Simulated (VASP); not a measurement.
## Nd2SO2: phonons from a supercell

Wanted: whether Nd2SO2 is dynamically stable, and its vibrational spectrum. The start is a cell from a database of measured crystal structures.

Program: VASP 6.6.1. Level of theory: PBEsol, 4f electrons in the core; plane waves and PAW (Nd_3, S, O). Results are calculated unless marked as measured.

### 1. The starting structure

The structure is trigonal, space group P-3m1 (No. 164). The conventional cell has a = 3.946 Å, b = 3.946 Å, c = 6.790 Å, α = 90.00°, β = 90.00°, γ = 120.00°. Nearest to Nd lie 4 O at 2.33 to 2.38 Å and 3 S at 3.01 Å. Nearest to S lie 6 Nd at 3.01 Å. Nearest to O lie 4 Nd at 2.33 to 2.38 Å. Farther neighbours and most contacts between anions are not listed.

As a file:

```
Nd S O
1.0
     3.94600    0.00000    0.00000
    -1.97300    3.41734    0.00000
     0.00000    0.00000    6.79000
Nd S O
2 1 2
Direct
  0.66667 0.33333 0.71000
  0.33333 0.66667 0.29000
  0.00000 0.00000 0.00000
  0.66667 0.33333 0.36000
  0.33333 0.66667 0.64000
```

### 2. Relax the host

The later steps need the crystal at this functional's own lattice; a raised cutoff keeps the stress reliable while the cell changes.

Contents of INCAR:

```
SYSTEM = Nd2SO2
PREC = Accurate
ENCUT = 520
EDIFF = 1E-06
NELM = 120
ISMEAR = 0
SIGMA = 0.05
LREAL = .FALSE.
ALGO = Normal
GGA = PS
NBANDS = 26
LORBIT = 11
LWAVE = .FALSE.
LCHARG = .FALSE.
KPAR = 4
IBRION = 2
NSW = 40
ISIF = 3
EDIFFG = -0.02
POTIM = 0.4
```

Contents of POSCAR:

```
Nd2SO2
1.0
    3.9460000000      0.0000000000      0.0000000000
   -1.9730000000      3.4173362433      0.0000000000
    0.0000000000      0.0000000000      6.7900000000
Nd S O
2 1 2
Direct
    0.6666666667      0.3333333333      0.7100000000
    0.3333333333      0.6666666667      0.2900000000
    0.0000000000      0.0000000000      0.0000000000
    0.6666666667      0.3333333333      0.3600000000
    0.3333333333      0.6666666667      0.6400000000
```

Contents of KPOINTS:

```
Automatic mesh
0
Gamma
6 6 3
0 0 0
```

The projector-augmented-wave data sets are Nd_3, S and O (PBE family, release 64).

Command:

```bash
mpirun -np 4 vasp_std
```

What it wrote:

```text
[banner, memory and clock lines left out]
running    4 mpi-ranks, on    1 nodes
 distrk:  each k-point on    1 cores,    4 groups
 distr:  one band on    1 cores,    1 groups

 POSCAR found type information on POSCAR NdS O
 POSCAR found :  3 types and       5 ions
|                                                                             |
|               ----> ADVICE to this user running VASP <----                  |
|                                                                             |
|     You enforced a specific xc type in the INCAR file but a different       |
|     [... a line on the potential file left out ...]
|     I HOPE YOU KNOW WHAT YOU ARE DOING!                                     |
|                                                                             |

 LDA part: xc-table for (Slater+PW92), standard interpolation
 POSCAR, INCAR and KPOINTS ok, starting setup
 FFT: planning ... GRIDC
 FFT: planning ... GRID_SOFT
 FFT: planning ... GRID
 WAVECAR not read
 entering main loop
       N       E                     dE             d eps       ncg     rms          rms(c)
DAV:   1     0.314023479808E+03    0.31402E+03   -0.20348E+04   884   0.146E+03
DAV:   2    -0.209160905096E+02   -0.33494E+03   -0.32846E+03  1048   0.356E+02
DAV:   3    -0.442735654774E+02   -0.23357E+02   -0.23273E+02  1252   0.909E+01
DAV:   4    -0.453160969238E+02   -0.10425E+01   -0.10414E+01  1448   0.155E+01
DAV:   5    -0.453354138629E+02   -0.19317E-01   -0.19316E-01  1254   0.176E+00    0.153E+01
DAV:   6    -0.407519289349E+02    0.45835E+01   -0.25511E+01   990   0.293E+01    0.819E+00
DAV:   7    -0.406934007598E+02    0.58528E-01   -0.26756E+00  1198   0.983E+00    0.455E+00
DAV:   8    -0.406436281843E+02    0.49773E-01   -0.53755E-01  1036   0.451E+00    0.123E+00
DAV:   9    -0.406238845740E+02    0.19744E-01   -0.15014E-01  1214   0.239E+00    0.341E-01
DAV:  10    -0.406252893608E+02   -0.14048E-02   -0.17342E-02  1102   0.814E-01    0.141E-01
DAV:  11    -0.406256737980E+02   -0.38444E-03   -0.10673E-03  1190   0.180E-01    0.884E-02
DAV:  12    -0.406257435119E+02   -0.69714E-04   -0.79848E-04  1256   0.208E-01    0.279E-02
DAV:  13    -0.406257369935E+02    0.65184E-05   -0.96474E-05  1200   0.663E-02    0.132E-02
DAV:  14    -0.406257377264E+02   -0.73290E-06   -0.13756E-05  1124   0.204E-02    0.507E-03
DAV:  15    -0.406257373787E+02    0.34774E-06   -0.86371E-07   820   0.685E-03
   1 F= -.40625737E+02 E0= -.40625737E+02  d E =-.406257E+02
 curvature:   0.00 expect dE= 0.000E+00 dE for cont linesearch  0.000E+00
 trial: gam= 0.00000 g(F)=  0.243E+00 g(S)=  0.495E-02 ort = 0.000E+00 (trialstep = 0.100E+01)
 search vector abs. value=  0.248E+00
 bond charge predicted
       N       E                     dE             d eps       ncg     rms          rms(c)
DAV:   1    -0.407235389957E+02   -0.97801E-01   -0.21630E+01   884   0.330E+01    0.148E+00
DAV:   2    -0.407736776202E+02   -0.50139E-01   -0.95248E-01  1096   0.615E+00    0.718E-01
DAV:   3    -0.407741277954E+02   -0.45018E-03   -0.47612E-02  1402   0.101E+00    0.336E-01
DAV:   4    -0.407733168273E+02    0.81097E-03   -0.28917E-03  1140   0.378E-01    0.128E-01
DAV:   5    -0.407733365692E+02   -0.19742E-04   -0.70258E-04  1296   0.163E-01    0.550E-02
DAV:   6    -0.407733348257E+02    0.17436E-05   -0.86078E-05  1166   0.530E-02    0.242E-02
DAV:   7    -0.407733347111E+02    0.11458E-06   -0.22246E-05  1152   0.327E-02    0.541E-03
DAV:   8    -0.407733350617E+02   -0.35063E-06   -0.34131E-06  1076   0.114E-02
   2 F= -.40773335E+02 E0= -.40773335E+02  d E =-.147598E+00
[...]
3 F= -.40779192E+02 E0= -.40779192E+02  d E =-.153455E+00
[...]
4 F= -.40788156E+02 E0= -.40788156E+02  d E =-.896417E-02
[...]
5 F= -.40790650E+02 E0= -.40790650E+02  d E =-.114574E-01
[...]
6 F= -.40792850E+02 E0= -.40792850E+02  d E =-.220018E-02
[...]
7 F= -.40794354E+02 E0= -.40794354E+02  d E =-.370404E-02
 curvature:  -1.47 expect dE=-0.297E-03 dE for cont linesearch -0.177E-06
 trial: gam= 0.06716 g(F)=  0.546E-04 g(S)=  0.147E-03 ort =-0.189E-04 (trialstep = 0.133E+01)
 search vector abs. value=  0.212E-03
 bond charge predicted
       N       E                     dE             d eps       ncg     rms          rms(c)
DAV:   1    -0.407949757864E+02   -0.62204E-03   -0.34780E-02   884   0.128E+00    0.139E-01
DAV:   2    -0.407946348518E+02    0.34093E-03   -0.13827E-03  1196   0.246E-01    0.685E-02
DAV:   3    -0.407944930020E+02    0.14185E-03   -0.22866E-04  1180   0.116E-01    0.227E-02
DAV:   4    -0.407944812928E+02    0.11709E-04   -0.83695E-05  1484   0.522E-02    0.132E-02
DAV:   5    -0.407944808335E+02    0.45934E-06   -0.51451E-06  1060   0.164E-02
   8 F= -.40794481E+02 E0= -.40794481E+02  d E =-.127239E-03
 trial-energy change:   -0.000127  1 .order   -0.000136   -0.000266   -0.000005
 step:   1.3625(harm=  1.3559)  dis= 0.00109  next Energy=   -40.794481 (dE=-0.127E-03)
 reached required accuracy - stopping structural energy minimisation
```

Wall time 80 s (4 MPI ranks of Intel Xeon Platinum 8259CL at 2.50GHz (Skylake/Cascade Lake), shared host); peak memory 0.93 GiB.

Lines that name or quote the potential files are left out of all logs, and their timing lines are given in words.

OUTCAR, selected parts (step 2):

```text
ion  position               nearest neighbor table
   1  0.667  0.333  0.710-   5 2.33   5 2.33   5 2.33   4 2.38   3 3.01   3 3.01   3 3.01   2 3.65
                             2 3.65   2 3.65
   2  0.333  0.667  0.290-   4 2.33   4 2.33   4 2.33   5 2.38   3 3.01   3 3.01   3 3.01   1 3.65
                             1 3.65   1 3.65
   3  0.000  0.000  0.000-   1 3.01   2 3.01   2 3.01   1 3.01   1 3.01   2 3.01
   4  0.667  0.333  0.360-   2 2.33   2 2.33   2 2.33   1 2.38
   5  0.333  0.667  0.640-   1 2.33   1 2.33   1 2.33   2 2.38

  LATTYP: Found a hexagonal cell.
 ALAT       =     3.9460000000
 C/A-ratio  =     1.7207298530

 Subroutine GETGRP returns: Found 12 space group operations
 (whereof 12 operations were pure point group operations)

The static configuration has the point symmetry D_3d.

 Found     17 irreducible k-points:

   k-points           NKPTS =     17   k-points in BZ     NKDIM =     17   number of bands    NBANDS=     26

   dimension x,y,z NGX =    30 NGY =   30 NGZ =   50
   dimension x,y,z NGXF=    60 NGYF=   60 NGZF=  100

   ENCUT  =  520.0 eV  38.22 Ry    6.18 a.u.   7.34  7.34 12.62*2*pi/ulx,y,z

   NELECT =      40.0000    total number of electrons

 k-points in reciprocal lattice and weights: Automatic mesh
   0.00000000  0.00000000  0.00000000       0.009
   0.16666667  0.00000000  0.00000000       0.056
   0.33333333  0.00000000  0.00000000       0.056
   0.50000000  0.00000000  0.00000000       0.028
   0.16666667  0.16666667  0.00000000       0.056
   0.33333333  0.16666667  0.00000000       0.111
   0.33333333  0.33333333  0.00000000       0.019
   0.00000000  0.00000000  0.33333333       0.019
   0.16666667  0.00000000  0.33333333       0.056
[...]
-0.16666667  0.50000000  0.33333333       0.111
   0.33333333  0.33333333  0.33333333       0.037

 average (electrostatic) potential at core
       1 -34.6546       2 -34.6546       3 -86.5216       4 -70.6417       5 -70.6417

 E-fermi :   3.2095

 k-point     1 :       0.0000    0.0000    0.0000
  band No.  band energies     occupation
    ...
     16       0.0577      2.00000
     17       0.2680      2.00000
     18       2.6330      2.00000
     19       2.7774      2.00000
     20       2.7774      2.00000
     21       6.1601      0.00000
     22       7.0247      0.00000
     23       7.0247      0.00000
     24       7.6425      0.00000
     25       8.8719      0.00000
    ...

 k-point     2 :       0.1667    0.0000    0.0000
  band No.  band energies     occupation
    ...
     16       0.3748      2.00000
     17       0.9455      2.00000
     18       1.9778      2.00000
     19       2.4903      2.00000
     20       2.5577      2.00000
     21       6.5015      0.00000
     22       7.2187      0.00000
     23       7.5451      0.00000
     24       8.4833      0.00000
     25       8.5737      0.00000
    ...

 k-point     3 :       0.3333    0.0000    0.0000
  band No.  band energies     occupation
    ...
     16       0.9990      2.00000
     17       1.0867      2.00000
     18       1.3451      2.00000
     19       2.1243      2.00000
     20       2.2839      2.00000
     21       6.4108      0.00000
     22       7.9102      0.00000
     23       8.1876      0.00000
     24       8.4648      0.00000
     25       8.6915      0.00000
    ...

  Total       -0.0635056     -0.0635056     -0.0125524      0.0000000      0.0000000      0.0000000
  in kB       -1.1227744     -1.1227744     -0.2219253      0.0000000      0.0000000      0.0000000
  external PRESSURE =      -0.8224914 kB  Pullay stress =       0.0000000 kB

  energy-cutoff  :      520.00
  volume of cell :       90.62
      direct lattice vectors                 reciprocal lattice vectors
     3.936168156 -0.000000000 -0.000000000     0.254054187  0.146678253  0.000000000
    -1.968084078  3.408821617 -0.000000000    -0.000000000  0.293356506 -0.000000000
    -0.000000000  0.000000000  6.753856901     0.000000000  0.000000000  0.148063546

 POSITION                                       TOTAL-FORCE (eV/Angst)
 -----------------------------------------------------------------------------------
      1.96808      1.13627      4.86328         0.000000     -0.000000     -0.006805
     -0.00000      2.27255      1.89058        -0.000000      0.000000      0.006805
     -1.96808      3.40882     -0.00000         0.000000      0.000000     -0.000000
      1.96808      1.13627      2.50130         0.000000     -0.000000     -0.002630
     -0.00000      2.27255      4.25256        -0.000000      0.000000      0.002630
 -----------------------------------------------------------------------------------
    total drift:                               -0.000000      0.000000     -0.000000

  FREE ENERGIE OF THE ION-ELECTRON SYSTEM (eV)
  ---------------------------------------------------
  free  energy   TOTEN  =       -40.7944808335 eV

  energy  without entropy=      -40.7944808335  energy(sigma->0) =      -40.79448083

 reached required accuracy - stopping structural energy minimisation

 total charge
# of ion       s       p       d       tot
------------------------------------------
    1        2.090   5.892   0.829   8.811
    2        2.090   5.892   0.829   8.811
    3        1.311   2.461   0.000   3.773
    4        1.559   3.451   0.000   5.010
    5        1.559   3.451   0.000   5.010
--------------------------------------------------
tot          8.609  21.148   1.658  31.415

[... 3 further parts left out ...]
```

The data set Nd_3 holds the 4f electrons frozen in the core, so no f bands or f moments appear. The gap is read on the k-mesh alone, so it is an upper bound where the band edges lie off the mesh. The PAW data sets were made with PBE, which is usual practice but a small mismatch for other functionals. The run keeps the 12 symmetry operations of its start, so it cannot find a distortion of lower symmetry.

Relaxation path:

```tsv
step	energy less that of the first step (eV)	largest force (eV/Å)	pressure (GPa)	volume (Å³)
1	0.0000	1.5398	0.15	91.56
2	-0.1476	0.3770	-1.50	91.74
3	-0.1535	0.2506	-1.83	91.79
4	-0.1624	0.0828	1.27	89.50
5	-0.1649	0.1377	0.25	90.21
6	-0.1671	0.0872	0.16	90.33
7	-0.1686	0.0263	0.04	90.54
8	-0.1687	0.0068	-0.08	90.62
```

```tsv
conventional cell, symmetrised	before	after	change
a (Å)	3.946	3.936	-0.2 %
b (Å)	3.946	3.936	-0.2 %
c (Å)	6.790	6.754	-0.5 %
volume (Å³/atom)	18.31	18.12	-1.0 %
```

The atoms that moved most (Å, as changes of fractional coordinates times the final cell):

```tsv
atom	dx	dy	dz	length
O4	0.000	0.000	0.070	0.070
O5	0.000	0.000	-0.070	0.070
Nd2	0.000	0.000	-0.068	0.068
Nd1	0.000	0.000	0.068	0.068
```

The relaxed structure:

```xyz
5
Lattice="3.9362 0.0000 0.0000 -1.9681 3.4088 0.0000 0.0000 0.0000 6.7539" Properties=species:S:1:pos:R:3 pbc="T T T"
Nd    1.9681    1.1363    4.8633
Nd    0.0000    2.2725    1.8906
S     0.0000    0.0000    0.0000
O     1.9681    1.1363    2.5013
O     0.0000    2.2725    4.2526
```

A gap read on the k-mesh alone can miss the band edges.

This step gave:

```
electronic cycles                               : 66
electrons                                       : 40
free energy (TOTEN)                             : -40.79 eV
Fermi energy                                    : 3.209 eV
pressure                                        : -0.08225 GPa
labelled metallic, from the levels on this mesh : no
gap on the k-mesh                               : 2.794 eV
least direct gap on the k-mesh                  : 3.383 eV
```

The run ended after 8 ionic steps, 0.169 eV below its first step, once forces and stress met EDIFFG = -0.02.

(Part 1 of 5 ends here.)

[Lines on the potential files, build, host, timing and source positions are cut from VASP's logs without a mark.]

[Logs are printed without paths, hosts, clocks, repeated set-up lines and the standing remarks that a program may print on its own settings, such as how far it seeks lower states.]

[Hosts, paths, dates, database ids (printed as entryN), source tags and the programs' standing remarks are cut or masked in the printed files.]

[Runs that stopped without an error message from VASP are left out.]
